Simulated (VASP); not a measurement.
**W4O: core-level shifts**

Aim: how the core levels of W4O differ from atom to atom, with and without the screening of the hole.

Calculated with VASP 6.6.1; PBEsol, no spin polarisation; plane waves and PAW (O, W), in the first sound run; inputs show where later runs differ.

**1. Set-up**

The cell holds 20 atoms: 4 O and 16 W. Cell: a = 6.340 Å, b = 5.491 Å, c = 23.675 Å, α = 90.0°, β = 90.0°, γ = 54.7°. It derives from W. Adsorbate: added O, site ontop, coverage in monolayers 1.0, cell 2x2, faces one. Regions: adsorbate, 4 atoms (4 O); layer 1, 4 atoms (4 W); layer 2, 4 atoms (4 W); layer 3, 4 atoms (4 W); other layers, 4 atoms (4 W). Vacuum lies along c.

**2. Relaxation**

The free atoms are relaxed first inside the given cell, which is kept (ISIF = 0), since core levels depend on the positions.

INCAR reads:

```
SYSTEM = W4O
PREC = Normal
ENCUT = 400
EDIFF = 1E-05
NELM = 100
ISMEAR = 0
SIGMA = 0.1
LREAL = Auto
ALGO = Fast
GGA = PS
NBANDS = 80
LWAVE = .FALSE.
LCHARG = .FALSE.
KPAR = 2
NCORE = 4
IBRION = 2
NSW = 50
ISIF = 0
EDIFFG = -0.05
```

POSCAR reads:

```
W4O
1.0
    6.3400000000      0.0000000000      0.0000000000
    3.1700000000      4.4830569927      0.0000000000
    0.0000000000      0.0000000000     23.6745854891
O W
4 16
Selective dynamics
Direct
    0.0022643220      0.0000000000      0.6832045910  T T T
    0.5016906910      0.5000000000      0.6832045910  T T T
    0.0025338310      0.5000000000      0.6832045910  T T T
    0.5012381630      0.0000000000      0.6832045910  T T T
    0.0000000000      0.0000000000      0.6008377840  T T T
    0.5000000000      0.0000000000      0.6008377840  T T T
    0.0000000000      0.5000000000      0.6008377840  T T T
    0.5000000000      0.5000000000      0.6008377840  T T T
    0.7500000000      0.5000000000      0.5061569930  T T T
    0.2500000000      0.5000000000      0.5061569930  T T T
    0.7500000000      0.0000000000      0.5061569930  T T T
    0.2500000000      0.0000000000      0.5061569930  T T T
    0.0000000000      0.0000000000      0.4114762010  F F F
    0.5000000000      0.0000000000      0.4114762010  F F F
    0.0000000000      0.5000000000      0.4114762010  F F F
    0.5000000000      0.5000000000      0.4114762010  F F F
    0.7500000000      0.5000000000      0.3167954090  F F F
    0.2500000000      0.5000000000      0.3167954090  F F F
    0.7500000000      0.0000000000      0.3167954090  F F F
    0.2500000000      0.0000000000      0.3167954090  F F F
```

KPOINTS reads:

```
Automatic mesh
0
Gamma
4 4 1
0 0 0
```

The projector-augmented-wave data sets are O and W (PBE family, release 64).

On the command line:

```bash
> mpirun -np 8 vasp_std
```

Log:

```text
[banner, memory and clock lines left out]
running    8 mpi-ranks, on    1 nodes
 distrk:  each k-point on    4 cores,    2 groups
 distr:  one band on    4 cores,    1 groups

 POSCAR found type information on POSCAR O W
 POSCAR found :  2 types and      20 ions
|                                                                             |
|               ----> ADVICE to this user running VASP <----                  |
|                                                                             |
|     You enforced a specific xc type in the INCAR file but a different       |
|     [... a line on the potential file left out ...]
|     I HOPE YOU KNOW WHAT YOU ARE DOING!                                     |
|                                                                             |

 LDA part: xc-table for (Slater+PW92), standard interpolation
 POSCAR, INCAR and KPOINTS ok, starting setup
 FFT: planning ... GRIDC
 FFT: planning ... GRID_SOFT
 FFT: planning ... GRID
 WAVECAR not read
 entering main loop
       N       E                     dE             d eps       ncg     rms          rms(c)
DAV:   1     0.611415877211E+03    0.61142E+03   -0.42191E+04  1600   0.101E+03
DAV:   2    -0.163057271088E+03   -0.77447E+03   -0.73787E+03  2224   0.267E+02
DAV:   3    -0.252075619711E+03   -0.89018E+02   -0.85445E+02  1936   0.865E+01
DAV:   4    -0.257647651670E+03   -0.55720E+01   -0.54807E+01  2568   0.190E+01
DAV:   5    -0.257781088441E+03   -0.13344E+00   -0.13244E+00  2320   0.320E+00    0.840E+01
RMM:   6    -0.306096792939E+03   -0.48316E+02   -0.82940E+01  1876   0.180E+01    0.649E+01
RMM:   7    -0.381110125377E+03   -0.75013E+02   -0.32897E+02  2426   0.421E+01    0.467E+01
RMM:   8    -0.330890208197E+03    0.50220E+02   -0.15700E+02  2011   0.270E+01    0.419E+01
RMM:   9    -0.267943538686E+03    0.62947E+02   -0.54156E+01  1702   0.189E+01    0.292E+01
RMM:  10    -0.251449839135E+03    0.16494E+02   -0.28082E+01  1944   0.119E+01    0.200E+01
RMM:  11    -0.248222720480E+03    0.32271E+01   -0.89442E+00  1725   0.733E+00    0.166E+01
RMM:  12    -0.243629832047E+03    0.45929E+01   -0.35554E+00  2059   0.416E+00    0.136E+01
RMM:  13    -0.243083785120E+03    0.54605E+00   -0.60526E-01  2171   0.145E+00    0.131E+01
RMM:  14    -0.242929784822E+03    0.15400E+00   -0.78598E-02  2153   0.535E-01    0.129E+01
RMM:  15    -0.243127313036E+03   -0.19753E+00   -0.19152E-02  2002   0.283E-01    0.130E+01
RMM:  16    -0.235561194354E+03    0.75661E+01   -0.95711E+00  2811   0.518E+00    0.401E+00
RMM:  17    -0.235610656588E+03   -0.49462E-01   -0.33725E-01  2278   0.104E+00    0.386E+00
RMM:  18    -0.235498322543E+03    0.11233E+00   -0.21111E-01  2238   0.835E-01    0.279E+00
RMM:  19    -0.235441288326E+03    0.57034E-01   -0.14355E-01  2115   0.718E-01    0.197E+00
RMM:  20    -0.235439668084E+03    0.16202E-02   -0.13029E-01  2173   0.732E-01    0.152E+00
RMM:  21    -0.235441710654E+03   -0.20426E-02   -0.92101E-02  1869   0.683E-01    0.104E+00
RMM:  22    -0.235424989872E+03    0.16721E-01   -0.12069E-02  1653   0.368E-01    0.791E-01
RMM:  23    -0.235426059401E+03   -0.10695E-02   -0.51857E-02  1974   0.384E-01    0.991E-01
RMM:  24    -0.235418473057E+03    0.75863E-02   -0.75902E-03  1796   0.225E-01    0.647E-01
RMM:  25    -0.235416145569E+03    0.23275E-02   -0.57053E-03  2091   0.138E-01    0.440E-01
RMM:  26    -0.235416110955E+03    0.34614E-04   -0.26758E-03  2089   0.966E-02    0.335E-01
RMM:  27    -0.235415600227E+03    0.51073E-03   -0.33766E-03  2124   0.897E-02    0.122E-01
RMM:  28    -0.235415929121E+03   -0.32889E-03   -0.12465E-03  2073   0.589E-02    0.885E-02
RMM:  29    -0.235416541320E+03   -0.61220E-03   -0.66459E-04  1929   0.418E-02    0.158E-01
RMM:  30    -0.235416332346E+03    0.20897E-03   -0.11441E-04  1527   0.264E-02    0.101E-01
RMM:  31    -0.235416597510E+03   -0.26516E-03   -0.97696E-05  1430   0.205E-02    0.770E-02
RMM:  32    -0.235416722524E+03   -0.12501E-03   -0.76606E-04  2176   0.416E-02    0.475E-02
RMM:  33    -0.235416809052E+03   -0.86528E-04   -0.13865E-04  1448   0.222E-02    0.375E-02
RMM:  34    -0.235416907946E+03   -0.98893E-04   -0.13589E-05  1020   0.109E-02    0.207E-02
RMM:  35    -0.235416965342E+03   -0.57396E-04   -0.21656E-05  1080   0.921E-03    0.168E-02
RMM:  36    -0.235416973287E+03   -0.79448E-05   -0.29822E-06   968   0.590E-03
   1 F= -.23541697E+03 E0= -.23537961E+03  d E =-.235417E+03
 curvature:   0.00 expect dE= 0.000E+00 dE for cont linesearch  0.000E+00
 trial: gam= 0.00000 g(F)=  0.161E+02 g(S)=  0.000E+00 ort = 0.000E+00 (trialstep = 0.100E+01)
 search vector abs. value=  0.161E+02
 bond charge predicted
       N       E                     dE             d eps       ncg     rms          rms(c)
DAV:   1    -0.191261966643E+03    0.44155E+02   -0.33128E+03  1600   0.188E+02    0.242E+01
RMM:   2    -0.212229219514E+03   -0.20967E+02   -0.20432E+02  1615   0.465E+01    0.522E+01
RMM:   3    -0.219152526943E+03   -0.69233E+01   -0.35122E+01  1905   0.169E+01    0.437E+01
RMM:   4    -0.211488879926E+03    0.76636E+01   -0.11465E+01  1715   0.866E+00    0.472E+01
RMM:   5    -0.207477024442E+03    0.40119E+01   -0.44764E+00  1687   0.698E+00    0.459E+01
RMM:   6    -0.207018988320E+03    0.45804E+00   -0.13944E+01  1848   0.965E+00    0.528E+01
RMM:   7    -0.212997568494E+03   -0.59786E+01   -0.19621E+01  2031   0.115E+01    0.685E+01
RMM:   8    -0.216621410940E+03   -0.36238E+01   -0.29399E+00  1713   0.487E+00    0.823E+01
RMM:   9    -0.224139866204E+03   -0.75185E+01   -0.55462E+00  1830   0.631E+00    0.980E+01
RMM:  10    -0.240882267120E+03   -0.16742E+02   -0.11321E+01  2059   0.867E+00    0.130E+02
RMM:  11    -0.240038979366E+03    0.84329E+00   -0.50236E-01  1831   0.195E+00    0.128E+02
RMM:  12    -0.241265869055E+03   -0.12269E+01   -0.16468E-01  1870   0.108E+00    0.129E+02
RMM:  13    -0.231227297785E+03    0.10039E+02   -0.29164E+00  2382   0.439E+00    0.111E+02
RMM:  14    -0.210816410110E+03    0.20411E+02   -0.40165E+01  2817   0.159E+01    0.365E+01
RMM:  15    -0.206720757287E+03    0.40957E+01   -0.23808E+01  2770   0.116E+01    0.289E+01
RMM:  16    -0.206834798252E+03   -0.11404E+00   -0.28674E-01  1964   0.127E+00    0.274E+01
RMM:  17    -0.206757267862E+03    0.77530E-01   -0.15032E-01  2050   0.812E-01    0.270E+01
RMM:  18    -0.205959282281E+03    0.79799E+00   -0.97171E-01  2495   0.234E+00    0.119E+01
RMM:  19    -0.206077635143E+03   -0.11835E+00   -0.14280E+00  2540   0.258E+00    0.471E+00
RMM:  20    -0.206180389722E+03   -0.10275E+00   -0.22034E-01  1845   0.103E+00    0.513E+00
RMM:  21    -0.205952140645E+03    0.22825E+00   -0.95014E-02  1700   0.798E-01    0.678E+00
RMM:  22    -0.205787974569E+03    0.16417E+00   -0.12374E-01  1929   0.789E-01    0.663E+00
RMM:  23    -0.205711379059E+03    0.76596E-01   -0.42987E-02  1903   0.495E-01    0.588E+00
RMM:  24    -0.205518562812E+03    0.19282E+00   -0.30383E-01  2351   0.119E+00    0.283E+00
RMM:  25    -0.205456017835E+03    0.62545E-01   -0.12656E-01  2162   0.725E-01    0.188E+00
RMM:  26    -0.205448391600E+03    0.76262E-02   -0.26519E-02  2087   0.325E-01    0.224E+00
RMM:  27    -0.205449437412E+03   -0.10458E-02   -0.79121E-03  1982   0.185E-01    0.253E+00
RMM:  28    -0.205448080930E+03    0.13565E-02   -0.15979E-02  2025   0.272E-01    0.158E+00
RMM:  29    -0.205447739804E+03    0.34113E-03   -0.84684E-03  2057   0.219E-01    0.790E-01
RMM:  30    -0.205448159459E+03   -0.41966E-03   -0.42235E-03  2012   0.162E-01    0.442E-01
RMM:  31    -0.205448436312E+03   -0.27685E-03   -0.13070E-03  1875   0.997E-02    0.322E-01
RMM:  32    -0.205447839952E+03    0.59636E-03   -0.64497E-04  1772   0.619E-02    0.228E-01
RMM:  33    -0.205447052393E+03    0.78756E-03   -0.17218E-03  2018   0.805E-02    0.142E-01
RMM:  34    -0.205446765705E+03    0.28669E-03   -0.10994E-03  1974   0.673E-02    0.693E-02
RMM:  35    -0.205446958816E+03   -0.19311E-03   -0.51785E-04  1991   0.458E-02    0.100E-01
RMM:  36    -0.205447138115E+03   -0.17930E-03   -0.20332E-04  1751   0.332E-02    0.829E-02
RMM:  37    -0.205447192351E+03   -0.54237E-04   -0.29602E-05  1131   0.178E-02    0.814E-02
RMM:  38    -0.205447229655E+03   -0.37304E-04   -0.21401E-05  1034   0.124E-02    0.495E-02
RMM:  39    -0.205447247105E+03   -0.17450E-04   -0.31146E-05  1158   0.128E-02    0.222E-02
RMM:  40    -0.205447263208E+03   -0.16103E-04   -0.77621E-06   984   0.806E-03    0.123E-02
RMM:  41    -0.205447275750E+03   -0.12542E-04   -0.43456E-06   952   0.582E-03    0.135E-02
RMM:  42    -0.205447296410E+03   -0.20660E-04   -0.11213E-05   983   0.819E-03    0.419E-03
RMM:  43    -0.205447306044E+03   -0.96340E-05   -0.39462E-06   859   0.566E-03
   2 F= -.20544731E+03 E0= -.20541197E+03  d E =0.299697E+02
[... from here on, the cycles between the ionic steps are left out ...]
   3 F= -.23689102E+03 E0= -.23685720E+03  d E =-.147404E+01
   4 F= -.23789948E+03 E0= -.23786785E+03  d E =-.248250E+01
   5 F= -.23843809E+03 E0= -.23840777E+03  d E =-.302112E+01
   6 F= -.23915656E+03 E0= -.23912700E+03  d E =-.373958E+01
   7 F= -.23924029E+03 E0= -.23921071E+03  d E =-.382331E+01
   8 F= -.23924195E+03 E0= -.23921245E+03  d E =-.382497E+01
   9 F= -.23926100E+03 E0= -.23923149E+03  d E =-.190501E-01
  10 F= -.23927044E+03 E0= -.23924100E+03  d E =-.284961E-01
  11 F= -.23927094E+03 E0= -.23924148E+03  d E =-.289943E-01
  12 F= -.23927875E+03 E0= -.23924946E+03  d E =-.780844E-02
  13 F= -.23927884E+03 E0= -.23924953E+03  d E =-.789376E-02
  14 F= -.23928257E+03 E0= -.23925334E+03  d E =-.373006E-02
  15 F= -.23929253E+03 E0= -.23926341E+03  d E =-.136946E-01
  16 F= -.23931116E+03 E0= -.23928226E+03  d E =-.323231E-01
  17 F= -.23932290E+03 E0= -.23929426E+03  d E =-.440622E-01
  18 F= -.23932385E+03 E0= -.23929516E+03  d E =-.450164E-01
  19 F= -.23932301E+03 E0= -.23929428E+03  d E =-.441755E-01
  20 F= -.23932398E+03 E0= -.23929528E+03  d E =-.451496E-01
  21 F= -.23932419E+03 E0= -.23929550E+03  d E =-.204549E-03
  22 F= -.23932420E+03 E0= -.23929553E+03  d E =-.210905E-03
 curvature:  -1.06 expect dE=-0.817E-03 dE for cont linesearch -0.521E-07
 trial: gam= 0.28688 g(F)=  0.774E-03 g(S)=  0.000E+00 ort =-0.235E-04 (trialstep = 0.364E+00)
 search vector abs. value=  0.168E-02
 bond charge predicted
       N       E                     dE             d eps       ncg     rms          rms(c)
DAV:   1    -0.239324307280E+03   -0.11552E-03   -0.30676E-02  1632   0.536E-01    0.478E-02
RMM:   2    -0.239324409081E+03   -0.10180E-03   -0.40847E-04  1645   0.728E-02    0.529E-02
RMM:   3    -0.239324335792E+03    0.73289E-04   -0.12568E-04  1722   0.311E-02    0.350E-02
RMM:   4    -0.239324322814E+03    0.12978E-04   -0.21951E-05  1014   0.148E-02    0.224E-02
RMM:   5    -0.239324322473E+03    0.34097E-06   -0.10548E-05   958   0.106E-02
  23 F= -.23932432E+03 E0= -.23929567E+03  d E =-.126960E-03
 trial-energy change:   -0.000127  1 .order   -0.000214   -0.000279   -0.000148
 step:   0.7748(harm=  0.7748)  dis= 0.00062  next Energy=  -239.324493 (dE=-0.297E-03)
 reached required accuracy - stopping structural energy minimisation
```

It took 9.2 min on 8 MPI ranks of AMD EPYC 7R43, shared host; peak memory 1.6 GiB; 74 min of CPU time.

Lines that name or quote the potential files are left out of all logs, and their timing lines are given in words.

(Continued in part 2 of 4.)

[Lines on the potential files, build, host, timing and source positions are cut from VASP's logs without a mark.]

[Logs are printed without paths, hosts, clocks, repeated set-up lines and the standing remarks that a program may print on its own settings, such as how far it seeks lower states.]

[Hosts, paths, dates, database ids (printed as entryN), source tags and the programs' standing remarks are cut or masked in the printed files.]
